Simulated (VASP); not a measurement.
Here is the system:

```
NbC
1.0
    0.00000     2.23500     2.23500
    2.23500     0.00000     2.23500
    2.23500     2.23500     0.00000
Nb C
1 1
Direct
  0.00000   0.00000   0.00000
  0.50000   0.50000   0.50000
```

The numbers are results of PBE GGA, VASP's PBE PAW potentials (set 64) (plane waves; VASP 6.6.1), not measurements. Run with 250 eV cut-off, 13×13×13 Γ-centred mesh, first-order Methfessel-Paxton smearing of 0.10 eV, potentials Nb_sv C.

At this cut-off the stress carries a Pulay error, which pulls relaxed volumes low.

### Question
Give the stress tensor in GPa (positive for a compressed cell).

### Answer

```
-22.58    0.00    0.00
  0.00  -22.58    0.00
  0.00    0.00  -22.58
```
The pressure is its mean diagonal, -22.58 GPa.

The compound is NbC in the rock salt structure. The cell was not relaxed at this level. The run is one of a series of settings (ENCUT = 250 against the base run), some of them coarse on purpose. The electron count is odd and the run is not spin-polarised, which forces a metal.
